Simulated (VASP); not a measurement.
Computed with PBE GGA, VASP's PBE PAW potentials (set 64) (plane waves; VASP).

VASP ran on this input.

### INCAR
```
# general
SYSTEM = NaF
PREC   = Accurate
ENCUT  = 520   # plane-wave cut-off (eV)
LREAL  = .False.
LASPH  = .True.   # aspherical one-centre terms

# electronic loop
EDIFF  = 1E-6
NELM   = 100   # most electronic steps
ALGO   = Normal   # blocked Davidson

# smearing
ISMEAR = 0   # Gaussian
SIGMA  = 0.05

# functional
GGA    = PE

# output
LWAVE  = .True.
LCHARG = .False.
```

### POSCAR
```
NaF
3.2842990
  0.0000000000   0.7071067451   0.7071067451
  0.7071067451   0.0000000000   0.7071067451
  0.7071067451   0.7071067451   0.0000000000
Na F
1 1
Direct
  0.0000000000   0.0000000000   0.0000000000
  0.5000000000   0.5000000000   0.5000000000
```

**KPOINTS**
```
Automatic
0
Gamma
8 8 8
```

POTCAR, in this order: Na_pv F (PBE.64 set). Program: vasp_std.

### Question
What does the run give for the energy per atom (σ→0), pressure, band gap (on the k-mesh)?

### Answer

- energy per atom (σ→0) = -4.282 eV/atom
- band gap (on the k-mesh) = 6.26 eV
- pressure = 16.4 kbar

OSZICAR:
```
...
DAV:   6    -0.857208110247E+01    0.88838E+00   -0.38429E+00   769   0.188E+01    0.184E+00
DAV:   7    -0.856163090160E+01    0.10450E-01   -0.30047E-02   641   0.257E+00    0.105E+00
DAV:   8    -0.856299560051E+01   -0.13647E-02   -0.28416E-02   638   0.429E+00    0.120E-01
DAV:   9    -0.856385020478E+01   -0.85460E-03   -0.39571E-03   707   0.682E-01    0.884E-02
DAV:  10    -0.856376223449E+01    0.87970E-04   -0.54370E-04   689   0.333E-01    0.110E-02
DAV:  11    -0.856376023511E+01    0.19994E-05   -0.15204E-05   716   0.787E-02    0.321E-03
DAV:  12    -0.856376047293E+01   -0.23782E-06   -0.12683E-06   662   0.196E-02
   1 F= -.85637605E+01 E0= -.85637605E+01  d E =-.211836E-13
```

The compound is NaF in the rock salt structure. The cell was held fixed and is not at its PBE equilibrium volume: the positive pressure shows that it is compressed.
